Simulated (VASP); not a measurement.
# MgV4 (I4/mmm) in VASP: reference runs

How does MgV4 come out in PBE? The cell is run as given.

All numbers are computed with VASP 6.6.1; they aren't measurements. Logs are shortened: lines on timing, memory, paths and dates and some standing lists are left out, and cuts for length are marked.

## (1) The structure

It takes space group I4/mmm (No. 139, tetragonal). The conventional cell has a = 4.043 Å, b = 4.043 Å, c = 7.701 Å, α = 90.00°, β = 90.00°, γ = 90.00°. Mg (site symmetry 4/mmm) is surrounded by 6 V at 1.88 to 2.02 Å. Around V (site symmetry 4mm) lie 1 Mg at 1.88 Å. V (site symmetry mmm) is surrounded by 2 Mg at 2.02 Å.

The cell was built by a generator and needn't be a form met in nature.

## (2) Single point, PBE, collinear spin, ferromagnetic start

Input file INCAR:

```
PREC = Accurate
ENCUT = 520
EDIFF = 1E-7
ISMEAR = -1
SIGMA = 0.05
LREAL = False
LASPH = True
NELM = 120
ALGO = Normal
ISIF = 2
LWAVE = False
LCHARG = True
ISPIN = 2
MAGMOM = 0 2 2 2 2
LORBIT = 11
LMAXMIX = 4
GGA = PE
LELF = True
LVHAR = True
NBANDS = 39
```

Input file KPOINTS:

```
Automatic mesh
0
Gamma
  9 9 9
```

Input file POSCAR:

```
MgV4
1.0
   -2.0213199100      2.0213199100      3.8506735400
    2.0213199100     -2.0213199100      3.8506735400
    2.0213199100      2.0213199100     -3.8506735400
Mg V
1 4
Direct
    0.0000000000      0.0000000000      0.0000000000
    0.7556089200      0.7556089200      0.0000000000
    0.5000000000      0.0000000000      0.5000000000
    0.0000000000      0.5000000000      0.5000000000
    0.2443910800      0.2443910800      0.0000000000
```

Potentials or basis: VASP PAW PBE potentials, release 64 (Mg, V_sv).

Launch:

```
$ cat potpaw_PBE.64/Mg/POTCAR potpaw_PBE.64/V_sv/POTCAR > POTCAR
$ mpirun -np 1 vasp_std > vasp.out
```

OUTCAR:

```text
PREC = Accurate
   ENCUT = 520
   EDIFF = 1E-7
   ISMEAR = -1
   LREAL = False
   LASPH = True
   NELM = 120
   ISIF = 2
   ISPIN = 2
   LORBIT = 11
   GGA = PE

 ion  position               nearest neighbor table
   1  0.000  0.000  0.000-   2 1.88   5 1.88   4 2.02   3 2.02   4 2.02   3 2.02
   2  0.756  0.756  0.000-   1 1.88   4 2.76   3 2.76   3 2.76   4 2.76   3 2.82   4 2.82   3 2.82
                             4 2.82   5 2.86   5 2.86   5 2.86   5 2.86
   3  0.500  0.000  0.500-   1 2.02   1 2.02   2 2.76   5 2.76   5 2.76   2 2.76   2 2.82   5 2.82
                             5 2.82   2 2.82   4 2.86   4 2.86   4 2.86   4 2.86
   4  0.000  0.500  0.500-   1 2.02   1 2.02   2 2.76   5 2.76   5 2.76   2 2.76   2 2.82   5 2.82
                             2 2.82   5 2.82   3 2.86   3 2.86   3 2.86   3 2.86
   5  0.244  0.244  0.000-   1 1.88   3 2.76   4 2.76   4 2.76   3 2.76   3 2.82   4 2.82   3 2.82
                             4 2.82   2 2.86   2 2.86   2 2.86   2 2.86

  LATTYP: Found a body centered tetragonal cell.
 ALAT       =     4.0426398200
 C/A-ratio  =     1.9050292440

  Lattice vectors:

 A1 = (  -2.0213199100,   2.0213199100,   3.8506735400)
 A2 = (   2.0213199100,  -2.0213199100,   3.8506735400)
 A3 = (   2.0213199100,   2.0213199100,  -3.8506735400)

Analysis of symmetry for initial positions (statically):
=====================================================================
 Subroutine PRICEL returns:
 Original cell was already a primitive cell.

 Routine SETGRP: Setting up the symmetry group for a
 body centered tetragonal supercell.

 Subroutine GETGRP returns: Found 16 space group operations
 (whereof 16 operations were pure point group operations)
 out of a pool of 16 trial point group operations.

The static configuration has the point symmetry D_4h.

Analysis of symmetry for dynamics (positions and initial velocities):
=====================================================================
 Subroutine PRICEL returns:
 Original cell was already a primitive cell.

 Routine SETGRP: Setting up the symmetry group for a
 body centered tetragonal supercell.

 Subroutine GETGRP returns: Found 16 space group operations
 (whereof 16 operations were pure point group operations)
 out of a pool of 16 trial point group operations.

The dynamic configuration has the point symmetry D_4h.

Analysis of structural, dynamic, and magnetic symmetry:
=====================================================================
 Subroutine PRICEL returns:
 Original cell was already a primitive cell.

 Routine SETGRP: Setting up the symmetry group for a
 body centered tetragonal supercell.

 Subroutine GETGRP returns: Found 16 space group operations
 (whereof 16 operations were pure point group operations)
 out of a pool of 16 trial point group operations.

The overall configuration has the point symmetry D_4h.

 Subroutine INISYM returns: Found 16 space group operations
 (whereof 16 operations are pure point group operations),
 and found     1 'primitive' translations

----------------------------------------------------------------------------------------

                                     Primitive cell

  volume of cell :      62.9313

  direct lattice vectors                    reciprocal lattice vectors
    -2.021319910  2.021319910  3.850673540     0.000000000  0.247363120  0.129847414
     2.021319910 -2.021319910  3.850673540     0.247363120  0.000000000  0.129847414
     2.021319910  2.021319910 -3.850673540     0.247363120  0.247363120  0.000000000

  length of vectors
     4.795743432  4.795743432  4.795743432     0.279372268  0.279372268  0.349824280

  position of ions in fractional coordinates (direct lattice)
     0.000000000  0.000000000  0.000000000
     0.755608920  0.755608920  0.000000000
     0.500000000  0.000000000  0.500000000
     0.000000000  0.500000000  0.500000000
     0.244391080  0.244391080  0.000000000

  ion indices of the primitive-cell ions
   primitive index   ion index
                 1           1
                 2           2
                 3           3
                 4           4
                 5           5

----------------------------------------------------------------------------------------

 KPOINTS: Automatic mesh

Automatic generation of k-mesh.
 Grid dimensions read from file:
 generate k-points for:    9    9    9

 Generating k-lattice:

  Cartesian coordinates                     Fractional coordinates (reciprocal lattice)
     0.000000000  0.027484791  0.014427490     0.111111111  0.000000000  0.000000000
     0.027484791  0.000000000  0.014427490     0.000000000  0.111111111  0.000000000
     0.027484791  0.027484791  0.000000000     0.000000000  0.000000000  0.111111111

  Length of vectors
     0.031041363  0.031041363  0.038869364

  Shift w.r.t. Gamma in fractional coordinates (k-lattice)
     0.000000000  0.000000000  0.000000000

 Subroutine IBZKPT returns following result:
 ===========================================

 Found     75 irreducible k-points:

 Following reciprocal coordinates:
            Coordinates               Weight
  0.000000  0.000000  0.000000      1.000000
  0.111111  0.000000  0.000000      8.000000
  0.222222 -0.000000  0.000000      8.000000
  0.333333 -0.000000  0.000000      8.000000
  0.444444 -0.000000  0.000000      8.000000
  0.111111  0.111111  0.000000      8.000000
[... 16 lines left out ...]
 -0.333333  0.333333  0.000000      4.000000
  0.444444  0.444444  0.000000      8.000000
 [... further k-points ...]
   k-points           NKPTS =     75   k-points in BZ     NKDIM =     75   number of bands    NBANDS=     39
   number of dos      NEDOS =    301   number of ions     NIONS =      5
   total plane-waves  NPLWV =  46656
   dimension x,y,z NGX =    36 NGY =   36 NGZ =   36
   dimension x,y,z NGXF=    72 NGYF=   72 NGZF=   72
   ions per type =               1   4
   NGX,Y,Z   is equivalent  to a cutoff of  12.48, 12.48, 12.48 a.u.
   NGXF,Y,Z  is equivalent  to a cutoff of  24.96, 24.96, 24.96 a.u.
 SYSTEM =  unknown system
   PREC   = accura    normal or accurate (medium, high low for compatibility)
   ISTART =      0    job   : 0-new  1-cont  2-samecut
   ICHARG =      2    charge: 1-file 2-atom 10-const
   ISPIN  =      2    spin polarized calculation?
   LNONCOLLINEAR =      F non collinear calculations
   LSORBIT =      F    spin-orbit coupling
   LASPH  =      T    aspherical Exc in radial PAW
   ENCUT  =  520.0 eV  38.22 Ry    6.18 a.u.   8.92  8.92  8.92*2*pi/ulx,y,z
   NELM   =    120;   NELMIN=  2; NELMDL= -5     # of ELM steps
   EDIFF  = 0.1E-06   stopping-criterion for ELM
   LREAL  =      F    real-space projection
   EDIFFG = 0.1E-05   stopping-criterion for IOM
   NSW    =      0    number of steps for IOM
   IBRION =     -1    ionic relax: 0-MD 1-quasi-New 2-CG
   NFREE  =      0    steps in history (QN), initial steepest desc. (CG)
   ISIF   =      2    stress and relaxation
   ISYM   =      2    0-nonsym 1-usesym 2-fastsym
   POTIM  = 0.5000    time-step for ionic-motion
   TEBEG  =    0.0;   TEEND  =   0.0 temperature during run
   PSTRESS=    0.0 pullay stress
   NELECT =      54.0000    total number of electrons
   NUPDOWN=      -1.0000    fix difference up-down
   EMIN   =  10.00;   EMAX   =-10.00  energy-range for DOS
   EFERMI =   0.00;   METHOD = LEGACY
   ISMEAR =    -1;   SIGMA  =   0.05  broadening in eV -4-tet -1-fermi 0-gaus
   EFERMI_NEDOS =   21; number of points for ismear=-14 and -15
   IALGO  =     38    algorithm
   IMIX   =      4    mixing-type and parameters
     AMIX     =   0.40;   BMIX     =  1.00
     AMIX_MAG =   1.60;   BMIX_MAG =  1.00
  volume/ion in A,a.u.               =      12.59        84.94
  Fermi-wavevector in a.u.,A,eV,Ry     =   1.555669  2.939788 32.927535  2.420106
  Thomas-Fermi vector in A             =   2.659576
   LORBIT       =     11    0 simple, 1 ext, 2 COOP (PROOUT), +10 PAW based schemes
   GGA     = PE    functional components
   LHFCALC =     F    Hartree Fock is set to
   AEXX    =    0.0000 exact exchange contribution
   IVDW    =     0    specifies the selected vdW correction
   LEPSILON=     F    determine dielectric tensor
   LRPA    =     F    only Hartree local field effects (RPA)
 spin polarized calculation
  energy-cutoff  :      520.00
  volume of cell :       62.93
 maximum number of plane-waves:      1718
   NGX = 17   NGY = 17   NGZ = 17

 number of electron      54.0000002 magnetization       0.0000050

 Free energy of the ion-electron system (eV)
  ---------------------------------------------------
  ext. energy  EPLUGINS =         0.00000000
  ---------------------------------------------------
  free energy    TOTEN  =       -23.36413268 eV

  energy without entropy =      -23.30785086  energy(sigma->0) =      -23.33599177

 E-fermi :   9.5542     XC(G=0): -12.6675

 val. band max:        9.5459880951   @ k =  -0.3333   0.3333   0.2222
 cond. band min:       9.5620383763   @ k =   0.3333   0.3333   0.1111
 fundamental gap:      0.0160502813
 Fermi energy:         9.5542240347

 spin component 1

 k-point     1 :       0.0000    0.0000    0.0000
  band No.  band energies     occupation
      1     -54.4490      1.00000
      2     -54.3551      1.00000
      3     -54.2112      1.00000
      4     -54.1803      1.00000
      5     -28.5687      1.00000
      6     -28.4678      1.00000
[... 31 lines left out ...]
     38      12.4491      0.00000
     39      16.8313      0.00000

 k-point     2 :       0.1111    0.0000    0.0000
  band No.  band energies     occupation
      1     -54.4451      1.00000
      2     -54.3570      1.00000
      3     -54.2109      1.00000
      4     -54.1814      1.00000
      5     -28.5620      1.00000
      6     -28.4843      1.00000
[... 913 lines left out ...]
     38      13.3060      0.00000
     39      13.5991      0.00000

 k-point    24 :       0.4444    0.4444    0.0000
  band No.  band energies     occupation
      1     -54.3973      1.00000
      2     -54.3822      1.00000
      3     -54.1992      1.00000
      4     -54.1981      1.00000
      5     -28.6768      1.00000
      6     -28.4560      1.00000
[... 31 lines left out ...]
     38      12.3684      0.00000
     39      13.1103      0.00000

 [... further k-points ...]

 spin component 2

 k-point     1 :       0.0000    0.0000    0.0000
  band No.  band energies     occupation
      1     -54.4490      1.00000
      2     -54.3551      1.00000
      3     -54.2112      1.00000
      4     -54.1803      1.00000
      5     -28.5688      1.00000
      6     -28.4678      1.00000
[... 31 lines left out ...]
     38      12.4491      0.00000
     39      16.8313      0.00000

 k-point     2 :       0.1111    0.0000    0.0000
  band No.  band energies     occupation
      1     -54.4451      1.00000
      2     -54.3571      1.00000
      3     -54.2109      1.00000
      4     -54.1814      1.00000
      5     -28.5620      1.00000
      6     -28.4844      1.00000
[... 913 lines left out ...]
     38      13.3060      0.00000
     39      13.5991      0.00000

 k-point    24 :       0.4444    0.4444    0.0000
  band No.  band energies     occupation
      1     -54.3973      1.00000
      2     -54.3822      1.00000
      3     -54.1992      1.00000
      4     -54.1981      1.00000
      5     -28.6768      1.00000
      6     -28.4560      1.00000
[... 31 lines left out ...]
     38      12.3684      0.00000
     39      13.0997      0.00000

 [... further k-points ...]
[... 5 lines left out ...]
  --------------------------------------------------------------------------------------
  -------------------------------------------------------------------------------------
  Total       21.8263061     21.8263061     28.2144255      0.0000000      0.0000000      0.0000000
  in kB      555.6790505    555.6790505    718.3150962      0.0000000      0.0000000      0.0000000
  external PRESSURE =     609.8910657 kB  Pullay stress =       0.0000000 kB

 VOLUME and BASIS-vectors are now :
 -----------------------------------------------------------------------------
  energy-cutoff  :      520.00
  volume of cell :       62.93
      direct lattice vectors                 reciprocal lattice vectors
    -2.021319910  2.021319910  3.850673540     0.000000000  0.247363120  0.129847414
     2.021319910 -2.021319910  3.850673540     0.247363120  0.000000000  0.129847414
     2.021319910  2.021319910 -3.850673540     0.247363120  0.247363120  0.000000000

 POSITION                                       TOTAL-FORCE (eV/Angst)
 -----------------------------------------------------------------------------------
      0.00000      0.00000      0.00000         0.000000      0.000000      0.000000
      0.00000      0.00000      5.81921        -0.000000     -0.000000     -9.820100
      0.00000      2.02132      0.00000         0.000000      0.000000      0.000000
      2.02132      0.00000      0.00000         0.000000      0.000000      0.000000
      0.00000      0.00000      1.88214         0.000000      0.000000      9.820100
 -----------------------------------------------------------------------------------
    total drift:                                0.000000      0.000000     -0.000000

  FREE ENERGIE OF THE ION-ELECTRON SYSTEM (eV)
  ---------------------------------------------------
  free  energy   TOTEN  =       -23.3641326797 eV

  energy  without entropy=      -23.3078508554  energy(sigma->0) =      -23.33599177

 total charge

# of ion       s       p       d       tot
------------------------------------------
    1        0.521   0.464   0.241   1.226
    2        2.323   6.223   3.135  11.681
    3        2.344   6.253   3.242  11.839
    4        2.344   6.253   3.242  11.839
    5        2.323   6.223   3.135  11.681
--------------------------------------------------
tot          9.855  25.417  12.994  48.265

 magnetization (x)

# of ion       s       p       d       tot
------------------------------------------
    1       -0.000  -0.000  -0.000  -0.000
    2        0.000  -0.000  -0.000  -0.000
    3       -0.000   0.000   0.000   0.000
    4       -0.000   0.000   0.000   0.000
    5        0.000  -0.000  -0.000  -0.000
--------------------------------------------------
tot         -0.000   0.000  -0.000  -0.000
```

Wall time 4.5 min (1 thread of Intel Xeon 6975P-C (Granite Rapids), shared host); peak memory 0.42 GiB.

What came out:

```
Free energy                                           : -23.3641 eV
Pressure                                              : 61.0 GPa
Largest force                                         : 9.820 eV/Å
Band gap on the k mesh                                : none (metal or under the smearing width)
Net moment                                            : 0.00 μB per cell
Valence electrons inside the program's atomic spheres : Mg 1.23; V 11.68, 11.84
```

Forces in eV/Å, atoms in the order of the input:
```
Mg   0.000  0.000  0.000
V    0.000  0.000 -9.820
V    0.000  0.000  0.000
V    0.000  0.000  0.000
V    0.000  0.000  9.820
```

Levels at points of the mesh, in eV from the Fermi level:
Spin up:
| k point | band 24 | band 25 | band 26 | band 27 | band 28 | band 29 | band 30 | band 31 |
| --- | --- | --- | --- | --- | --- | --- | --- | --- |
| (0.00, 0.00, 0.00) | -1.49 | -1.49 | -0.11 | -0.11 | 0.25 | 0.72 | 1.01 | 1.33 |
Spin down:
```csv
k point,band 25,band 26,band 27,band 28,band 29,band 30
"(0.00, 0.00, 0.00)",-1.49,-0.11,-0.11,0.25,0.72,1.01
```

Caveat: the pressure on the cell as given is tens of GPa; forces of over 1 eV/Å show positions far from the minimum, so gaps and moduli don't describe the material at rest.
